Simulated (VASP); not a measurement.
# SiBr2 (P-3m1) in VASP: a series of runs, part 2 of 2

VASP 6.6.1. The steps go on from the part before.

**5. Single point, PBE+D3(BJ)**

This run uses another cell than the first one, of 22.88 Å³/atom.

Contents of INCAR:

```
SYSTEM = SiBr2
  PREC = Accurate
  ENCUT = 500
  EDIFF = 1E-6
  ISMEAR = 0
  SIGMA = 0.1
  LREAL = .False.
  LASPH = .True.
  NELM = 120
  ALGO = Normal
  ISIF = 2
  LWAVE = .False.
  LCHARG = .False.
  GGA = PE
  IVDW = 12
  NBANDS = 16
  GGA_COMPAT = .False.
```

Contents of KPOINTS:

```
Automatic mesh
0
Gamma
  6 6 4
  0 0 0
```

Contents of POSCAR:

```
SiBr2
1.0
    3.5414450100      0.0000000000      0.0000000000
   -1.7707225100      3.0669813500      0.0000000000
    0.0000000000      0.0000000000      6.3198461600
Si Br
1 2
Direct
    0.0000000000      0.0000000000      0.0000000000
    0.3333333300      0.6666666700      0.7691855200
    0.6666666700      0.3333333300      0.2308144800
```

Potentials or basis: VASP PAW PBE potentials, release 64 (Si, Br).

Command:

```console
cat potpaw_PBE.64/Si/POTCAR potpaw_PBE.64/Br/POTCAR > POTCAR
mpirun -np 1 vasp_std > vasp.out
```

OUTCAR:

```text
SYSTEM = SiBr2
   PREC = Accurate
   ENCUT = 500
   EDIFF = 1E-6
   ISMEAR = 0
   LREAL = .False.
   LASPH = .True.
   NELM = 120
   ISIF = 2
   GGA = PE
   IVDW = 12
 IVDW          = 12

 ion  position               nearest neighbor table
   1  0.000  0.000  0.000-   2 2.51   3 2.51   3 2.51   2 2.51   3 2.51   2 2.51
   2  0.333  0.667  0.769-   1 2.51   1 2.51   1 2.51
   3  0.667  0.333  0.231-   1 2.51   1 2.51   1 2.51

  LATTYP: Found a hexagonal cell.
 ALAT       =     3.5414450100
 C/A-ratio  =     1.7845388372

  Lattice vectors:

 A1 = (   3.5414450100,   0.0000000000,   0.0000000000)
 A2 = (  -1.7707225100,   3.0669813500,   0.0000000000)
 A3 = (   0.0000000000,   0.0000000000,   6.3198461600)

Analysis of symmetry for initial positions (statically):
=====================================================================
 Subroutine PRICEL returns:
 Original cell was already a primitive cell.

 Routine SETGRP: Setting up the symmetry group for a
 hexagonal supercell.

 Subroutine GETGRP returns: Found 12 space group operations
 (whereof 12 operations were pure point group operations)
 out of a pool of 24 trial point group operations.

The static configuration has the point symmetry D_3d.

Analysis of symmetry for dynamics (positions and initial velocities):
=====================================================================
 Subroutine PRICEL returns:
 Original cell was already a primitive cell.

 Routine SETGRP: Setting up the symmetry group for a
 hexagonal supercell.

 Subroutine GETGRP returns: Found 12 space group operations
 (whereof 12 operations were pure point group operations)
 out of a pool of 24 trial point group operations.

The dynamic configuration has the point symmetry D_3d.

 Subroutine INISYM returns: Found 12 space group operations
 (whereof 12 operations are pure point group operations),
 and found     1 'primitive' translations

[... 117 lines left out ...]
  Fermi-wavevector in a.u.,A,eV,Ry     =   1.047851  1.980152 14.939090  1.097992
  Thomas-Fermi vector in A             =   2.182749
   LORBIT       =      0    0 simple, 1 ext, 2 COOP (PROOUT), +10 PAW based schemes
   GGA     = PE    functional components
   LHFCALC =     F    Hartree Fock is set to
   AEXX    =    0.0000 exact exchange contribution
   IVDW    =    12    specifies the selected vdW correction
   LEPSILON=     F    determine dielectric tensor
   LRPA    =     F    only Hartree local field effects (RPA)
 non-spin polarized calculation
 Gauss-broadening in eV      SIGMA  =   0.10
  energy-cutoff  :      500.00
  volume of cell :       68.64
 maximum number of plane-waves:      1775
 NGX is ok and might be reduce to    28
   NGX = 13   NGY = 13   NGZ = 23

 number of electron      17.9999999 magnetization

 Free energy of the ion-electron system (eV)
  ---------------------------------------------------
  ext. energy  EPLUGINS =         0.00000000
  ---------------------------------------------------
  free energy    TOTEN  =        -8.45371276 eV

  energy without entropy =       -8.45371276  energy(sigma->0) =       -8.45371276

 E-fermi :   5.8147     XC(G=0):  -9.2732

 val. band max:        5.2970254507   @ k =   0.0000   0.1667   0.2500
 cond. band min:       6.3891320415   @ k =   0.0000   0.0000   0.5000
 fundamental gap:      1.0921065908
 Fermi energy:         5.8147223054

 k-point     1 :       0.0000    0.0000    0.0000
  band No.  band energies     occupation
      1     -12.9374      2.00000
      2     -11.7126      2.00000
      3      -3.6104      2.00000
      4       1.5623      2.00000
      5       1.6556      2.00000
      6       1.6556      2.00000
[... 433 lines left out ...]
      3      -4.3135      2.00000
      4      -1.8722      2.00000
      5      -1.8722      2.00000
      6      -1.3248      2.00000
[... 8 lines left out ...]
     15      12.5468      0.00000
     16      12.5468      0.00000

------------------------ aborting loop because EDIFF is reached ----------------------------------------

 Edisp (eV)   -0.91305

 E8    (eV) :    -0.3676

  FORCE on cell =-STRESS in cart. coord.  units (eV):
  Direction    XX          YY          ZZ          XY          YZ          ZX
  --------------------------------------------------------------------------------------
  -------------------------------------------------------------------------------------
  Total       7.45182     7.45182     5.53801    -0.00000     0.00000     0.00000
  in kB     173.93021   173.93021   129.26056    -0.00000     0.00000     0.00000
  external pressure =      159.04 kB  Pullay stress =        0.00 kB

 VOLUME and BASIS-vectors are now :
 -----------------------------------------------------------------------------
  energy-cutoff  :      500.00
  volume of cell :       68.64
      direct lattice vectors                 reciprocal lattice vectors
     3.541445010  0.000000000  0.000000000     0.282370613  0.163026750  0.000000000
    -1.770722510  3.066981350  0.000000000     0.000000000  0.326053499  0.000000000
     0.000000000  0.000000000  6.319846160     0.000000000  0.000000000  0.158231700

 POSITION                                       TOTAL-FORCE (eV/Angst)
 -----------------------------------------------------------------------------------
      0.00000      0.00000      0.00000         0.000000      0.000000      0.000000
     -0.00000      2.04465      4.86113        -0.000000      0.000000     -2.017502
      1.77072      1.02233      1.45871         0.000000     -0.000000      2.017502
 -----------------------------------------------------------------------------------
    total drift:                               -0.000000      0.000000     -0.000000

  FREE ENERGIE OF THE ION-ELECTRON SYSTEM (eV)
  ---------------------------------------------------
  free  energy   TOTEN  =        -9.3667638871 eV

  energy  without entropy=       -9.3667638871  energy(sigma->0) =       -9.36676389
```

OSZICAR:

```text
N       E                     dE             d eps       ncg     rms          rms(c)
DAV:   1     0.865577062293E+02    0.86558E+02   -0.73689E+03   768   0.907E+02
DAV:   2    -0.305401685639E+01   -0.89612E+02   -0.84134E+02  1104   0.164E+02
DAV:   3    -0.843706257020E+01   -0.53830E+01   -0.53701E+01   952   0.446E+01
DAV:   4    -0.848402528072E+01   -0.46963E-01   -0.46957E-01  1032   0.489E+00
DAV:   5    -0.848460633716E+01   -0.58106E-03   -0.58105E-03   992   0.537E-01    0.108E+01
DAV:   6    -0.845558876723E+01    0.29018E-01   -0.39772E-02   904   0.111E+00    0.628E+00
DAV:   7    -0.845377290866E+01    0.18159E-02   -0.52835E-02   936   0.129E+00    0.328E-01
DAV:   8    -0.845362353499E+01    0.14937E-03   -0.36451E-03   864   0.393E-01    0.830E-02
DAV:   9    -0.845368299746E+01   -0.59462E-04   -0.28170E-04  1072   0.100E-01    0.239E-02
DAV:  10    -0.845370432919E+01   -0.21332E-04   -0.12498E-05   880   0.257E-02    0.965E-03
DAV:  11    -0.845371235734E+01   -0.80282E-05   -0.73535E-06   984   0.187E-02    0.334E-03
DAV:  12    -0.845371275917E+01   -0.40182E-06   -0.52830E-07   712   0.475E-03
   1 F= -.93667639E+01 E0= -.93667639E+01  d E =-.539570E-14
```

stdout:

```text
POSCAR found type information on POSCAR SiBr
 POSCAR found :  2 types and       3 ions
 scaLAPACK will be used
 LDA part: xc-table for (Slater+PW92), standard interpolation
 POSCAR, INCAR and KPOINTS ok, starting setup
 FFT: planning ... GRIDC
 FFT: planning ... GRID_SOFT
 FFT: planning ... GRID
 WAVECAR not read
 entering main loop
```

Wall time 20 s (1 thread of Intel Xeon 8481C, shared host); peak memory 0.2 GiB.

Results:

```yaml
Free_energy: -9.3668 eV
Pressure: 15.9 GPa
Largest_force: 2.018 eV/Å
Band_gap_on_the_k_mesh: 1.09 eV (least direct gap 1.28 eV)
Dispersion_energy_per_atom: -0.304 eV
```

Forces on the atoms (eV/Å):
```
Si   0.000  0.000  0.000
Br   0.000  0.000 -2.018
Br   0.000  0.000  2.018
```

Levels at points of the mesh, in eV from the valence-band top:
```tsv
k point	band 6	band 7	band 8	band 9	band 10	band 11	band 12	band 13
(0.00, 0.00, 0.00)	-3.64	-3.52	-3.52	-1.12	1.19	2.41	2.41	5.08
(0.50, 0.00, 0.00)	-5.41	-4.40	-3.80	-1.58	1.87	3.22	3.35	4.25
(0.00, 0.00, 0.50)	-3.59	-3.56	-3.56	-0.19	1.09	2.31	2.31	6.26
(0.50, 0.00, 0.50)	-5.33	-4.27	-3.94	-1.77	2.30	2.64	3.25	3.72
```

Caveat: the cell stands under pressure; forces of over 1 eV/Å act on the atoms, so gaps and moduli don't describe the material at rest. A k mesh can miss the band edges.

**6. Single point, PBE+D3(BJ)**

This run uses another cell than the first one, of 27.90 Å³/atom.

Contents of INCAR:

```
SYSTEM = SiBr2
ALGO = Normal
EDIFF = 1E-6
ENCUT = 500
GGA = PE
GGA_COMPAT = .False.
ISIF = 2
ISMEAR = -4
IVDW = 12
LASPH = .True.
LCHARG = .False.
LREAL = .False.
LWAVE = .False.
NBANDS = 16
NELM = 120
PREC = Accurate
SIGMA = 0.02
```

Contents of KPOINTS:

```
k-points
0
Gamma
  9 9 4
  0 0 0
```

Contents of POSCAR:

```
SiBr2
1.0
    3.9125317049      0.0000000000      0.0000000000
   -1.9562658525      3.3883518496      0.0000000000
    0.0000000000      0.0000000000      6.3135787174
Si Br
1 2
Direct
    0.0000000000      0.0000000000      0.0000000000
    0.3333333333      0.6666666667      0.7498447223
    0.6666666667      0.3333333333      0.2501552777
```

Potentials or basis: VASP PAW PBE potentials, release 64 (Si, Br).

Command:

```console
cat potpaw_PBE.64/Si/POTCAR potpaw_PBE.64/Br/POTCAR > POTCAR
mpirun -np 1 vasp_std > vasp.out
```

It took 1.8 min on 1 thread of Intel Xeon 8481C, shared host; peak memory 0.22 GiB.

Results (log left out):

```
Free energy                : -10.2727 eV
Pressure                   : 0.0 GPa
Largest force              : 0.011 eV/Å
Band gap on the k mesh     : 1.64 eV (least direct gap 1.72 eV)
Dispersion energy per atom : -0.247 eV
```

Forces on the atoms (eV/Å):
```
Si   0.000  0.000  0.000
Br   0.000  0.000 -0.011
Br   0.000  0.000  0.011
```

Levels at points of the mesh, in eV from the valence-band top:
| k point | band 7 | band 8 | band 9 | band 10 | band 11 | band 12 |
| --- | --- | --- | --- | --- | --- | --- |
| (0.00, 0.00, 0.00) | -2.07 | -1.84 | -1.17 | 1.89 | 2.95 | 2.95 |
| (0.00, 0.00, 0.50) | -2.03 | -2.03 | -0.08 | 1.64 | 2.81 | 2.81 |

A k mesh can miss the band edges.

**7. Relaxation of cell and atoms, PBE+D3(BJ)**

Contents of INCAR:

```
PREC = Accurate
ENCUT = 500
EDIFF = 1E-7
ISMEAR = 0
SIGMA = 0.02
LREAL = F
LASPH = T
NELM = 120
ALGO = Normal
ISIF = 3
LWAVE = F
LCHARG = F
GGA = PE
IVDW = 12
IBRION = 2
NSW = 100
EDIFFG = -0.01
GGA_COMPAT = F
NELMIN = 4
```

Contents of KPOINTS:

```
Automatic mesh
0
Gamma
  9 9 4
```

Contents of POSCAR:

```
SiBr2
1.0
    3.8946726289      0.0000000000      0.0000000000
   -1.9473363145      3.3728854361      0.0000000000
    0.0000000000      0.0000000000      6.4185178987
Si Br
1 2
Direct
    0.0000000000      0.0000000000      0.0000000000
    0.3333333333      0.6666666667      0.7517720749
    0.6666666667      0.3333333333      0.2482279251
```

Potentials or basis: VASP PAW PBE potentials, release 64 (Si, Br).

Command:

```console
cat potpaw_PBE.64/Si/POTCAR potpaw_PBE.64/Br/POTCAR > POTCAR
mpirun -np 1 vasp_std > vasp.out
```

OUTCAR:

```text
PREC = Accurate
   ENCUT = 500
   EDIFF = 1E-7
   ISMEAR = 0
   LREAL = F
   LASPH = T
   NELM = 120
   ISIF = 3
   GGA = PE
   IVDW = 12
   IBRION = 2
   NSW = 100
   EDIFFG = -0.01
   NELMIN = 4
 IVDW          = 12

 ion  position               nearest neighbor table
   1  0.000  0.000  0.000-   2 2.76   3 2.76   3 2.76   2 2.76   3 2.76   2 2.76
   2  0.333  0.667  0.752-   1 2.76   1 2.76   1 2.76
   3  0.667  0.333  0.248-   1 2.76   1 2.76   1 2.76

  LATTYP: Found a hexagonal cell.
 ALAT       =     3.8946726289
 C/A-ratio  =     1.6480250101

  Lattice vectors:

 A1 = (   3.8946726289,   0.0000000000,   0.0000000000)
 A2 = (  -1.9473363145,   3.3728854361,   0.0000000000)
 A3 = (   0.0000000000,   0.0000000000,   6.4185178987)

Analysis of symmetry for initial positions (statically):
=====================================================================
 Subroutine PRICEL returns:
[... 426 lines left out ...]
  free energy    TOTEN  =        -9.53153739 eV

  energy without entropy =       -9.53153739  energy(sigma->0) =       -9.53153739

 E-fermi :   2.2914     XC(G=0):  -8.5112

 val. band max:        2.1846067626   @ k =   0.3333   0.3333   0.5000
 cond. band min:       3.8278421019   @ k =   0.0000   0.0000   0.5000
 fundamental gap:      1.6432353393
 Fermi energy:         2.2913554014

 k-point     1 :       0.0000    0.0000    0.0000
  band No.  band energies     occupation
      1     -13.2469      2.00000
      2     -12.5202      2.00000
      3      -4.7365      2.00000
      4       0.0620      2.00000
      5       0.0620      2.00000
      6       0.1217      2.00000
      7       0.1217      2.00000
      8       0.3461      2.00000
      9       1.0255      2.00000
     10       4.0863      0.00000
     11       5.1372      0.00000
     12       5.1372      0.00000
     13       9.2693      0.00000
[... 354 lines left out ...]
  band No.  band energies     occupation
      1     -12.8169      2.00000
      2     -12.4398      2.00000
      3      -4.7715      2.00000
      4      -2.1469      2.00000
      5      -1.3014      2.00000
      6      -0.8770      2.00000
      7      -0.1293      2.00000
      8       0.1730      2.00000
      9       2.0840      2.00000
     10       4.8391      0.00000
     11       5.6104      0.00000
     12       5.8217      0.00000
     13       8.0796      0.00000

 [... further k-points ...]

------------------------ aborting loop because EDIFF is reached ----------------------------------------

 Edisp (eV)   -0.74114

 E8    (eV) :    -0.2987
[... 26 lines left out ...]
  FREE ENERGIE OF THE ION-ELECTRON SYSTEM (eV)
  ---------------------------------------------------
  free  energy   TOTEN  =       -10.2726791743 eV

  energy  without entropy=      -10.2726791743  energy(sigma->0) =      -10.27267917

 reached required accuracy - stopping structural energy minimisation
```

OSZICAR:

```text
N       E                     dE             d eps       ncg     rms          rms(c)
DAV:   1     0.953801497011E+02    0.95380E+02   -0.73115E+03  1118   0.110E+03
DAV:   2    -0.194860310942E+01   -0.97329E+02   -0.92711E+02  1576   0.186E+02
DAV:   3    -0.953682342346E+01   -0.75882E+01   -0.75426E+01  1343   0.585E+01
[... 58 lines left out ...]
DAV:   3    -0.953161723696E+01    0.28360E-03   -0.43414E-04  1213   0.139E-01    0.645E-02
DAV:   4    -0.953153605932E+01    0.81178E-04   -0.23902E-04  1258   0.969E-02    0.367E-02
DAV:   5    -0.953153712656E+01   -0.10672E-05   -0.16371E-05  1213   0.299E-02    0.697E-03
DAV:   6    -0.953153732786E+01   -0.20129E-06   -0.20755E-06  1348   0.936E-03    0.269E-03
DAV:   7    -0.953153739081E+01   -0.62958E-07   -0.14908E-07   864   0.294E-03
   7 F= -.10272679E+02 E0= -.10272679E+02  d E =-.325474E-03
```

CONTCAR:

```text
SiBr2
   1.00000000000000
     3.9119754553099204   -0.0000000000002544   -0.0000000000000000
    -1.9559877277054027    3.3878701233290354   -0.0000000000000000
    -0.0000000000000000   -0.0000000000000000    6.3226175691316202
  Si              Br
     1     2
Direct
     0.0000000000000000    0.0000000000000000    0.0000000000000000
     0.3333333332999970    0.6666666667000030    0.7500268102018245
     0.6666666667000030    0.3333333332999970    0.2499731897981755

  0.00000000E+00  0.00000000E+00  0.00000000E+00
  0.00000000E+00  0.00000000E+00  0.00000000E+00
  0.00000000E+00  0.00000000E+00  0.00000000E+00
```

Run time: 1.8 min. Hardware: 1 thread of Intel Xeon 8481C, shared host; peak memory 0.22 GiB.

What came out:

```
Free energy                           : -10.2727 eV
Relaxed volume                        : 27.93 Å³/atom
Relaxed cell                          : a = 3.912 Å, b = 3.912 Å, c = 6.323 Å, α = 90.00°, β = 90.00°, γ = 120.00°
Space group after relaxing (to 0.1 Å) : P-3m1 (No. 164)
Energy gained by relaxing             : 0.4 meV/atom
Ionic steps                           : 7
Pressure after relaxing               : 0.0 GPa
Largest force after relaxing          : 0.009 eV/Å
Band gap on the k mesh                : 1.64 eV (least direct gap 1.72 eV)
Dispersion energy per atom            : -0.247 eV
```

Forces on the atoms (eV/Å):
```
Si   0.000  0.000  0.000
Br   0.000  0.000 -0.009
Br   0.000  0.000  0.009
```

The path:
| step | energy change (eV) | largest force (eV/Å) | pressure (GPa) | volume (Å³) |
| --- | --- | --- | --- | --- |
| 1 | 0.0000 | 0.0031 | 0.03 | 84.32 |
| 2 | -0.0004 | 0.0043 | -0.01 | 84.38 |
| 3 | -0.0009 | 0.0076 | -0.11 | 84.56 |
| 4 | -0.0010 | 0.0287 | 0.02 | 84.22 |
| 5 | -0.0010 | 0.0286 | 0.02 | 84.22 |
| 6 | -0.0011 | 0.0239 | 0.01 | 84.11 |
| 7 | -0.0013 | 0.0093 | 0.01 | 83.80 |

Final structure:
```yaml
crystal:
  lattice:
    - [3.91198, 0.00000, 0.00000]
    - [-1.95599, 3.38787, 0.00000]
    - [0.00000, 0.00000, 6.32262]
  atoms:
    - { symbol: Si, position: [0.00000, 0.00000, 0.00000] }
    - { symbol: Br, position: [0.33333, 0.66667, 0.75003] }
    - { symbol: Br, position: [0.66667, 0.33333, 0.24997] }
```

**8. The runs side by side**

```tsv
task	cell	k mesh	smearing	gap on the mesh (eV)	pressure (GPa)	relaxed volume (Å³/atom)	largest force (eV/Å)
single point	a = 3.895, b = 3.895, c = 6.419 Å, angles 90.0, 90.0, 120.0°, 3 atoms, atomic positions A	6 × 6 × 4	gaussian 0.1 eV	1.69	0.0	-	0.01
relaxation of cell and atoms	relaxed from a = 3.541, b = 3.541, c = 6.320 Å, angles 90.0, 90.0, 120.0°, 3 atoms, atomic positions B	6 × 6 × 4	gaussian 0.1 eV	1.64	-0.2	28.02	0.01
single point	a = 3.913, b = 3.913, c = 6.314 Å, angles 90.0, 90.0, 120.0°, 3 atoms, atomic positions C	9 × 9 × 4	gaussian 0.02 eV	1.64	0.0	-	0.01
single point	a = 3.541, b = 3.541, c = 6.320 Å, angles 90.0, 90.0, 120.0°, 3 atoms, atomic positions B	6 × 6 × 4	gaussian 0.1 eV	1.09	15.9	-	2.02
single point	a = 3.913, b = 3.913, c = 6.314 Å, angles 90.0, 90.0, 120.0°, 3 atoms, atomic positions C	9 × 9 × 4	tetrahedron	1.64	0.0	-	0.01
relaxation of cell and atoms	relaxed from a = 3.895, b = 3.895, c = 6.419 Å, angles 90.0, 90.0, 120.0°, 3 atoms, atomic positions A	9 × 9 × 4	gaussian 0.02 eV	1.64	0.0	27.93	0.01
```

Alike in all rows: level PBE+D3(BJ); potentials or basis VASP PAW PBE potentials, release 64 (Si, Br); no spin polarisation; cutoff (eV) 500.

Caveats: the volume moved by over 15 % at a fixed basis, so the end points are rough (at least some runs); the cell stands under pressure (at least some runs); forces of over 1 eV/Å act on the atoms, so gaps and moduli don't describe the material at rest (at least some runs).

Total energies depend on the potentials used, so only differences within one code and one set of settings carry meaning.
